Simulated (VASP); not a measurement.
Data:

```xyz
2
Lattice="3.7677 0.0000 0.0000 0.0000 3.7677 0.0000 0.0000 0.0000 3.7677" Properties=species:S:1:pos:R:3 pbc="T T T"
Tl     0.0000     0.0000     0.0000
Cl     1.8838     1.8838     1.8838
```

Computed with PBEsol GGA, VASP's PBE PAW potentials (set 64) (plane waves; VASP). Run with 480 eV cut-off, 6×6×6 Γ-centred mesh, Gaussian smearing of 0.050 eV, potentials Tl_d Cl. Spin–orbit coupling, which is strong in the 6p states of Tl and can shift the gaps noticeably, is left out.

Each relaxation starts from this cell; other phases were not tried.

The cell is relaxed at 20 GPa. What happens?

The volume per atom goes from 26.74 to 19.75 Å³ (-26.1 %), and the cell becomes a = 3.406 Å, b = 3.406 Å, c = 3.406 Å, α = 90.00°, β = 90.00°, γ = 90.00°, space group Pm-3m. The gap on the mesh goes from 1.80 to 0.37 eV.

The cell is relaxed at 30 GPa. What happens?

The volume per atom goes from 26.74 to 18.22 Å³ (-31.9 %), and the cell becomes a = b = c = 3.3155 Å, α = β = γ = 90.00°, space group Pm-3m. The gap on the mesh, 1.80 eV at the start, closes.

Failed runs are left out, and for metals the shear rows, which the mesh's noise covers.

The compound is TlCl in the CsCl type structure.
